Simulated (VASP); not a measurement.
# Converging a slab model of Ag(100), part 3 of 5

How far does the level below the vacuum of Ag(100) depend on the numerical settings, and how far on the functional?

VASP 6.6.1, plane waves and PAW; the level of theory is named at each step.

So far. Step 5 (Another mesh, mesh points along a 12, k-mesh 12×12×1): Against the base run its depth below the vacuum changes by -0.08 eV and the energy by +3.5 meV an atom. Step 9 (Another vacuum, vacuum width 24): Against the base run its depth below the vacuum changes by +0.00 eV and the energy by -0.2 meV an atom.

## Step 11: A lower cutoff, ENCUT 210

Level of this step: PBE; plane waves and PAW (Ag) (VASP).

A lower cutoff is cheaper, and the test is whether a potential difference survives it better than the total energy.

File INCAR:

```
SYSTEM = Ag
PREC = Normal
ENCUT = 210
EDIFF = 1E-06
NELM = 120
ISMEAR = 1
SIGMA = 0.1
LREAL = .FALSE.
ALGO = Normal
GGA = PE
NBANDS = 47
LORBIT = 11
LWAVE = .FALSE.
LCHARG = .FALSE.
KPAR = 4
IDIPOL = 3
LDIPOL = .TRUE.
DIPOL = 0.5 0.5 0.5
LVHAR = .TRUE.
LVACPOTAV = .TRUE.
```

File POSCAR:

```
Ag
1.0
    2.8920667351      0.0000000000      0.0000000000
    0.0000000000      2.8920667351      0.0000000000
    0.0000000000      0.0000000000     30.2700000000
Ag
7
Direct
    0.0000000000      0.0000000000      0.2973240833
    0.5000000000      0.5000000000      0.3648827222
    0.0000000000      0.0000000000      0.4324413611
    0.5000000000      0.5000000000      0.5000000000
    0.0000000000      0.0000000000      0.5675586389
    0.5000000000      0.5000000000      0.6351172778
    0.0000000000      0.0000000000      0.7026759167
```

File KPOINTS:

```
Automatic mesh
0
Gamma
9 9 1
0 0 0
```

The projector-augmented-wave data sets are Ag (PBE family, release 64).

Started as:

```bash
$ mpirun -np 4 vasp_std
```

The program printed:

```text
[... set-up lines as in an earlier step ...]
 entering main loop
       N       E                     dE             d eps       ncg     rms          rms(c)
DAV:   1     0.255896673597E+03    0.25590E+03   -0.23991E+04  1781   0.716E+02
DAV:   2    -0.129716047753E+02   -0.26887E+03   -0.25878E+03  1547   0.206E+02
DAV:   3    -0.196694079109E+02   -0.66978E+01   -0.65920E+01  1564   0.310E+01
DAV:   4    -0.197611902598E+02   -0.91782E-01   -0.91743E-01  1598   0.370E+00
[...]
DAV:  18    -0.176212188169E+02   -0.30978E-05   -0.18372E-07   880   0.317E-03    0.400E-04
DAV:  19    -0.176212201071E+02   -0.12901E-05   -0.76606E-08   852   0.125E-03    0.180E-04
DAV:  20    -0.176212202982E+02   -0.19110E-06   -0.15861E-08   887   0.578E-04
 [... a notice as in an earlier step ...]

   1 F= -.17621220E+02 E0= -.17619993E+02  d E =-.368297E-02
 [... a notice as in an earlier step ...]
```

Run time: 5 s. Hardware: 4 MPI ranks of Intel Xeon 6975P-C (Granite Rapids), shared host; peak memory 0.63 GiB; 18 s of CPU time.

From OUTCAR (step 11):

```text
  Total      -25.1299785    -25.1299785    -24.1802843      0.0000000      0.0000000      0.0000000
  in kB     -159.0280221   -159.0280221   -153.0181486      0.0000000      0.0000000      0.0000000
  external PRESSURE =    -157.0247309 kB  Pullay stress =       0.0000000 kB

 POSITION                                       TOTAL-FORCE (eV/Angst)
 -----------------------------------------------------------------------------------
      0.00000      0.00000      9.00000         0.000000      0.000000     -0.127063
      1.44603      1.44603     11.04500        -0.000000      0.000000     -0.100750
      0.00000      0.00000     13.09000         0.000000     -0.000000     -0.058400
      1.44603      1.44603     15.13500         0.000000      0.000000      0.000000
      0.00000      0.00000     17.18000        -0.000000     -0.000000      0.058400
      1.44603      1.44603     19.22500        -0.000000      0.000000      0.100750
      0.00000      0.00000     21.27000        -0.000000      0.000000      0.127063
 -----------------------------------------------------------------------------------
    total drift:                               -0.000000     -0.000000      0.000000

  FREE ENERGIE OF THE ION-ELECTRON SYSTEM (eV)
  ---------------------------------------------------
  free  energy   TOTEN  =       -17.6212202982 eV

  energy  without entropy=      -17.6175373322  energy(sigma->0) =      -17.61999264

[... 1 part as in an earlier step ...]

[... 2 further parts left out ...]
[key lines of the parts left out:]
E-fermi :   1.6842
```

Numbers from this step:

```
electronic cycles                     : 20
free energy (TOTEN)                   : -17.62 eV
energy at zero smearing               : -17.62 eV
Fermi energy                          : 1.684 eV
highest filled level below the vacuum : 4.359 eV
```

Against the base run its depth below the vacuum changes by +0.03 eV and the energy by +76.6 meV an atom. The program printed no vacuum level, so the number is read from the planar average a third of the way across the gap.

## Step 12: A lower cutoff, ENCUT 280

Edit INCAR of step 11 so:

```diff
@@ -2,3 +2,3 @@
 PREC = Normal
-ENCUT = 210
+ENCUT = 280
 EDIFF = 1E-06
```

POSCAR is that of step 11.

KPOINTS is that of step 11.

Started as:

```bash
$ mpirun -np 4 vasp_std
```

The program printed:

```text
[... set-up lines as in an earlier step ...]
 entering main loop
       N       E                     dE             d eps       ncg     rms          rms(c)
DAV:   1     0.345279078402E+03    0.34528E+03   -0.27199E+04  1569   0.896E+02
DAV:   2    -0.966609690322E+01   -0.35495E+03   -0.33940E+03  1562   0.246E+02
DAV:   3    -0.196742326888E+02   -0.10008E+02   -0.98691E+01  1550   0.423E+01
DAV:   4    -0.197955985204E+02   -0.12137E+00   -0.12129E+00  1672   0.467E+00
[...]
DAV:  18    -0.182204047837E+02   -0.50923E-05   -0.21394E-07   923   0.201E-03    0.384E-04
DAV:  19    -0.182204067684E+02   -0.19847E-05   -0.16807E-07   923   0.103E-03    0.166E-04
DAV:  20    -0.182204075835E+02   -0.81511E-06   -0.18394E-08   894   0.621E-04
 [... a notice as in an earlier step ...]

   1 F= -.18220408E+02 E0= -.18219183E+02  d E =-.367387E-02
```

Elapsed: 7.4 s, on 4 MPI ranks; peak memory 0.67 GiB.

From OUTCAR (step 12):

```text
  Total        1.6421302      1.6421302      2.1921016      0.0000000      0.0000000      0.0000000
  in kB       10.3917604     10.3917604     13.8721005      0.0000000      0.0000000      0.0000000
  external PRESSURE =      11.5518738 kB  Pullay stress =       0.0000000 kB

 POSITION                                       TOTAL-FORCE (eV/Angst)
 -----------------------------------------------------------------------------------
      0.00000      0.00000      9.00000         0.000000      0.000000     -0.093907
      1.44603      1.44603     11.04500        -0.000000     -0.000000     -0.125887
      0.00000      0.00000     13.09000         0.000000      0.000000     -0.007711
      1.44603      1.44603     15.13500         0.000000      0.000000     -0.000000
      0.00000      0.00000     17.18000         0.000000      0.000000      0.007711
      1.44603      1.44603     19.22500         0.000000     -0.000000      0.125887
      0.00000      0.00000     21.27000        -0.000000      0.000000      0.093907
 -----------------------------------------------------------------------------------
    total drift:                                0.000000      0.000000      0.000000

  FREE ENERGIE OF THE ION-ELECTRON SYSTEM (eV)
  ---------------------------------------------------
  free  energy   TOTEN  =       -18.2204075835 eV

  energy  without entropy=      -18.2167337151  energy(sigma->0) =      -18.21918296

[... 1 part as in an earlier step ...]

[... 2 further parts left out ...]
[key lines of the parts left out:]
E-fermi :   1.6995
```

This step gave:

* free energy (TOTEN): -18.22 eV
* energy at zero smearing: -18.22 eV
* Fermi energy: 1.700 eV
* vacuum levels: 6.007, 6.007 eV
* work functions of the upper and lower face: 4.307, 4.307 eV
* highest filled level below the vacuum: 4.307 eV

Against the base run its depth below the vacuum changes by -0.02 eV and the energy by -9.0 meV an atom.

## Step 13: Another smearing width, SIGMA 0.02

The width trades sharpness at the Fermi level against the mesh needed.

Edit INCAR of step 12 so:

```diff
@@ -2,3 +2,3 @@
 PREC = Normal
-ENCUT = 280
+ENCUT = 350
 EDIFF = 1E-06
@@ -6,3 +6,3 @@
 ISMEAR = 1
-SIGMA = 0.1
+SIGMA = 0.02
 LREAL = .FALSE.
```

POSCAR is that of step 12.

KPOINTS is that of step 12.

Started as:

```bash
$ mpirun -np 4 vasp_std
```

The program printed:

```text
[... set-up lines as in an earlier step ...]
 entering main loop
       N       E                     dE             d eps       ncg     rms          rms(c)
DAV:   1     0.408547115365E+03    0.40855E+03   -0.30212E+04  1418   0.106E+03
DAV:   2    -0.754843330707E+01   -0.41610E+03   -0.39744E+03  1570   0.272E+02
DAV:   3    -0.196198734196E+02   -0.12071E+02   -0.11879E+02  1580   0.479E+01
DAV:   4    -0.197671659694E+02   -0.14729E+00   -0.14724E+00  1633   0.541E+00
[...]
DAV:  19    -0.181559224652E+02   -0.32283E-05   -0.25323E-07   909   0.212E-03    0.160E-04
DAV:  20    -0.181559236890E+02   -0.12238E-05   -0.90205E-08   887   0.114E-03    0.161E-04
DAV:  21    -0.181559245932E+02   -0.90414E-06   -0.15525E-08   873   0.719E-04
 [... a notice as in an earlier step ...]

   1 F= -.18155925E+02 E0= -.18155931E+02  d E =0.182670E-04
```

Wall time 11 s (4 MPI ranks); peak memory 0.83 GiB.

Parts of OUTCAR (step 13):

```text
  Total        0.8412642      0.8412642      1.2958972      0.0000000      0.0000000      0.0000000
  in kB        5.3237045      5.3237045      8.2007221      0.0000000      0.0000000      0.0000000
  external PRESSURE =       6.2827104 kB  Pullay stress =       0.0000000 kB

 POSITION                                       TOTAL-FORCE (eV/Angst)
 -----------------------------------------------------------------------------------
      0.00000      0.00000      9.00000        -0.000000      0.000000     -0.086504
      1.44603      1.44603     11.04500         0.000000     -0.000000     -0.114534
      0.00000      0.00000     13.09000        -0.000000     -0.000000     -0.017803
      1.44603      1.44603     15.13500        -0.000000     -0.000000      0.000000
      0.00000      0.00000     17.18000        -0.000000     -0.000000      0.017803
      1.44603      1.44603     19.22500         0.000000      0.000000      0.114534
      0.00000      0.00000     21.27000        -0.000000      0.000000      0.086504
 -----------------------------------------------------------------------------------
    total drift:                                0.000000     -0.000000      0.000000

  FREE ENERGIE OF THE ION-ELECTRON SYSTEM (eV)
  ---------------------------------------------------
  free  energy   TOTEN  =       -18.1559245932 eV

  energy  without entropy=      -18.1559428602  energy(sigma->0) =      -18.15593068

[... 2 parts as in an earlier step ...]

[... 1 further part left out ...]
[key lines of the parts left out:]
E-fermi :   1.6773
```

Numbers from this step:

* electronic cycles: 21
* free energy (TOTEN): -18.16 eV
* Fermi energy: 1.677 eV
* vacuum levels: 6.026, 6.026 eV
* work functions of the upper and lower face: 4.349, 4.349 eV
* highest filled level below the vacuum: 4.349 eV

Against the base run its depth below the vacuum changes by +0.02 eV and the energy by +0.0 meV an atom.

## Step 14: Another smearing width, SIGMA 0.4

Edit INCAR of step 13 so:

```diff
@@ -6,3 +6,3 @@
 ISMEAR = 1
-SIGMA = 0.02
+SIGMA = 0.4
 LREAL = .FALSE.
```

POSCAR is that of step 13.

KPOINTS is that of step 13.

Started as:

```bash
$ mpirun -np 4 vasp_std
```

The program printed:

```text
[... set-up lines as in an earlier step ...]
 entering main loop
       N       E                     dE             d eps       ncg     rms          rms(c)
DAV:   1     0.408546969622E+03    0.40855E+03   -0.30212E+04  1418   0.106E+03
DAV:   2    -0.755386751609E+01   -0.41610E+03   -0.39738E+03  1570   0.272E+02
DAV:   3    -0.196320122419E+02   -0.12078E+02   -0.11879E+02  1580   0.479E+01
DAV:   4    -0.197791877984E+02   -0.14718E+00   -0.14712E+00  1633   0.540E+00
[...]
DAV:  20    -0.181665709449E+02   -0.13632E-05   -0.12908E-07   875   0.122E-03    0.136E-04
DAV:  21    -0.181665723919E+02   -0.14470E-05   -0.30767E-08   873   0.618E-04    0.176E-04
DAV:  22    -0.181665733146E+02   -0.92264E-06   -0.26064E-08   873   0.647E-04
 [... a notice as in an earlier step ...]

   1 F= -.18166573E+02 E0= -.18163804E+02  d E =-.830913E-02
```

Elapsed: 12 s, on 4 MPI ranks; peak memory 0.81 GiB; 46 s of CPU time.

OUTCAR, selected parts (step 14):

```text
  Total        0.7262515      0.7262515      1.5670505      0.0000000     -0.0000000      0.0000000
  in kB        4.5958790      4.5958790      9.9166396      0.0000000     -0.0000000      0.0000000
  external PRESSURE =       6.3694659 kB  Pullay stress =       0.0000000 kB

 POSITION                                       TOTAL-FORCE (eV/Angst)
 -----------------------------------------------------------------------------------
      0.00000      0.00000      9.00000        -0.000000     -0.000000     -0.092214
      1.44603      1.44603     11.04500         0.000000     -0.000000     -0.139508
      0.00000      0.00000     13.09000        -0.000000     -0.000000     -0.016925
      1.44603      1.44603     15.13500        -0.000000     -0.000000      0.000000
      0.00000      0.00000     17.18000         0.000000     -0.000000      0.016925
      1.44603      1.44603     19.22500        -0.000000      0.000000      0.139508
      0.00000      0.00000     21.27000         0.000000      0.000000      0.092214
 -----------------------------------------------------------------------------------
    total drift:                                0.000000     -0.000000     -0.000000

  FREE ENERGIE OF THE ION-ELECTRON SYSTEM (eV)
  ---------------------------------------------------
  free  energy   TOTEN  =       -18.1665733146 eV

  energy  without entropy=      -18.1582641847  energy(sigma->0) =      -18.16380360

[... 2 parts as in an earlier step ...]

[... 1 further part left out ...]
[key lines of the parts left out:]
E-fermi :   1.7476
```

Numbers from this step:

```yaml
electronic_cycles: 22
free_energy_toten: -18.17 eV
energy_at_zero_smearing: -18.16 eV
fermi_energy: 1.748 eV
vacuum_levels: 6.028, 6.028 eV
work_functions_of_the_upper_and_lower_face: 4.280, 4.280 eV
highest_filled_level_below_the_vacuum: 4.280 eV
```

Against the base run its depth below the vacuum changes by -0.04 eV and the energy by -1.1 meV an atom.

## Step 15: Another level, functional LDA

This step: LDA; plane waves and PAW (Ag) (VASP 6.6.1).

Beside the numerical settings stands the choice of exchange and correlation.

Edit INCAR of step 14 so:

```diff
@@ -6,6 +6,6 @@
 ISMEAR = 1
-SIGMA = 0.4
+SIGMA = 0.1
 LREAL = .FALSE.
 ALGO = Normal
-GGA = PE
+GGA = CA
 NBANDS = 47
```

POSCAR is that of step 14.

KPOINTS is that of step 14.

Started as:

```bash
$ mpirun -np 4 vasp_std
```

The program printed:

```text
[banner, memory and clock lines left out]
running    4 mpi-ranks, on    1 nodes
 distrk:  each k-point on    1 cores,    4 groups
 distr:  one band on    1 cores,    1 groups

 POSCAR found type information on POSCAR Ag
 POSCAR found :  1 types and       7 ions
|                                                                             |
|               ----> ADVICE to this user running VASP <----                  |
|                                                                             |
|     You enforced a specific xc type in the INCAR file but a different       |
|     [... a line on the potential file left out ...]
|     I HOPE YOU KNOW WHAT YOU ARE DOING!                                     |
|                                                                             |

 LDA part: xc-table for (Slater(with rela. corr.)+CA(PZ))
 , standard interpolation
 POSCAR, INCAR and KPOINTS ok, starting setup
 FFT: planning ... GRIDC
 FFT: planning ... GRID_SOFT
 FFT: planning ... GRID
 WAVECAR not read
 entering main loop
       N       E                     dE             d eps       ncg     rms          rms(c)
DAV:   1     0.404576079464E+03    0.40458E+03   -0.30085E+04  1418   0.106E+03
DAV:   2    -0.156579917069E+02   -0.42023E+03   -0.40105E+03  1577   0.272E+02
DAV:   3    -0.279906219085E+02   -0.12333E+02   -0.12121E+02  1580   0.486E+01
DAV:   4    -0.281512332380E+02   -0.16061E+00   -0.16053E+00  1665   0.564E+00
DAV:   5    -0.281542473214E+02   -0.30141E-02   -0.30138E-02  1642   0.760E-01    0.143E+01
DAV:   6    -0.253362822245E+02    0.28180E+01   -0.10967E+01  1445   0.204E+01    0.769E+00
DAV:   7    -0.252649622107E+02    0.71320E-01   -0.18264E-01  1494   0.250E+00    0.415E+00
DAV:   8    -0.252611555430E+02    0.38067E-02   -0.25946E-01  1553   0.665E+00    0.763E-01
DAV:   9    -0.252325957618E+02    0.28560E-01   -0.11271E-01  1571   0.415E+00    0.130E-01
DAV:  10    -0.252326218907E+02   -0.26129E-04   -0.49896E-03  1562   0.583E-01    0.434E-02
DAV:  11    -0.252326901382E+02   -0.68248E-04   -0.36501E-04  1512   0.149E-01    0.388E-02
DAV:  12    -0.252327560125E+02   -0.65874E-04   -0.57249E-05  1491   0.752E-02    0.229E-02
DAV:  13    -0.252328331678E+02   -0.77155E-04   -0.63309E-05  1490   0.879E-02    0.908E-03
DAV:  14    -0.252329480095E+02   -0.11484E-03   -0.45095E-05  1466   0.677E-02    0.547E-03
DAV:  15    -0.252330642461E+02   -0.11624E-03   -0.25081E-05  1480   0.283E-02    0.574E-03
DAV:  16    -0.252331163043E+02   -0.52058E-04   -0.60066E-06  1109   0.180E-02    0.183E-03
DAV:  17    -0.252331494431E+02   -0.33139E-04   -0.22003E-06  1008   0.111E-02    0.115E-03
DAV:  18    -0.252331653794E+02   -0.15936E-04   -0.14461E-06   986   0.526E-03    0.798E-04
DAV:  19    -0.252331679181E+02   -0.25387E-05   -0.17501E-07   894   0.334E-03    0.608E-04
DAV:  20    -0.252331696728E+02   -0.17547E-05   -0.13690E-07   876   0.201E-03    0.147E-04
DAV:  21    -0.252331705389E+02   -0.86609E-06   -0.21295E-08   880   0.717E-04
 [... a notice as in an earlier step ...]

   1 F= -.25233171E+02 E0= -.25232010E+02  d E =-.348267E-02
```

Wall time 11 s (4 MPI ranks); peak memory 0.74 GiB; 40 s of CPU time.

From OUTCAR (step 15):

```text
   NELECT =      77.0000    total number of electrons

 E-fermi :   1.2787

 k-point     1 :       0.0000    0.0000    0.0000
  band No.  band energies     occupation
    ...
     37      -1.5680      2.00000
     38      -1.4378      2.00000
     39      -1.4378      2.00000
     40      -1.1739      2.00000
     41       0.4005      2.00000
     42       1.9307     -0.00000
     43       2.7312     -0.00000
     44       5.7967      0.00000
     45       6.0458      0.00000
     46       6.5879      0.00000
    ...

  Total       -7.5094698     -7.5094698     -5.9967097      0.0000000      0.0000000     -0.0000000
  in kB      -47.5215739    -47.5215739    -37.9484957      0.0000000      0.0000000     -0.0000000
  external PRESSURE =     -44.3305479 kB  Pullay stress =       0.0000000 kB

 POSITION                                       TOTAL-FORCE (eV/Angst)
 -----------------------------------------------------------------------------------
      0.00000      0.00000      9.00000        -0.000000      0.000000      0.525365
      1.44603      1.44603     11.04500        -0.000000      0.000000     -0.128485
      0.00000      0.00000     13.09000        -0.000000      0.000000     -0.013049
      1.44603      1.44603     15.13500        -0.000000      0.000000      0.000000
      0.00000      0.00000     17.18000         0.000000      0.000000      0.013049
      1.44603      1.44603     19.22500         0.000000     -0.000000      0.128485
      0.00000      0.00000     21.27000        -0.000000      0.000000     -0.525365
 -----------------------------------------------------------------------------------
    total drift:                                0.000000     -0.000000      0.000000

  FREE ENERGIE OF THE ION-ELECTRON SYSTEM (eV)
  ---------------------------------------------------
  free  energy   TOTEN  =       -25.2331705389 eV

  energy  without entropy=      -25.2296878731  energy(sigma->0) =      -25.23200965

 vacuum level on the upper side and lower side of the slab         6.024         6.024

[... 9 parts as in an earlier step ...]

[... 9 further parts left out ...]
```

The PAW data sets were made with PBE, though LDA sets exist; this is a small mismatch.

This step gave:

```
electronic cycles                          : 21
free energy (TOTEN)                        : -25.23 eV
energy at zero smearing                    : -25.23 eV
Fermi energy                               : 1.279 eV
vacuum levels                              : 6.024, 6.024 eV
work functions of the upper and lower face : 4.745, 4.745 eV
highest filled level below the vacuum      : 4.745 eV
```

Force by atom:

```tsv
atom	x (eV/Å)	y (eV/Å)	z (eV/Å)	size
Ag1	0.000	0.000	0.525	0.525
Ag2	0.000	0.000	-0.128	0.128
Ag3	0.000	0.000	-0.013	0.013
Ag4	0.000	0.000	0.000	0.000
Ag5	0.000	0.000	0.013	0.013
Ag6	0.000	0.000	0.128	0.128
Ag7	0.000	0.000	-0.525	0.525
```

Against the base run its depth below the vacuum changes by +0.42 eV.

(Continued in part 4 of 5.)

[Lines on the potential files, build, host, timing and source positions are cut from VASP's logs without a mark.]

[Logs are printed without paths, hosts, clocks, repeated set-up lines and the standing remarks that a program may print on its own settings, such as how far it seeks lower states.]

[Hosts, paths, dates, database ids (printed as entryN), source tags and the programs' standing remarks are cut or masked in the printed files.]

[In band tables of VASP the shares of atoms and orbitals are scaled to a sum of 1 inside the atoms' spheres.]

[Runs that stopped without an error message from VASP are left out.]
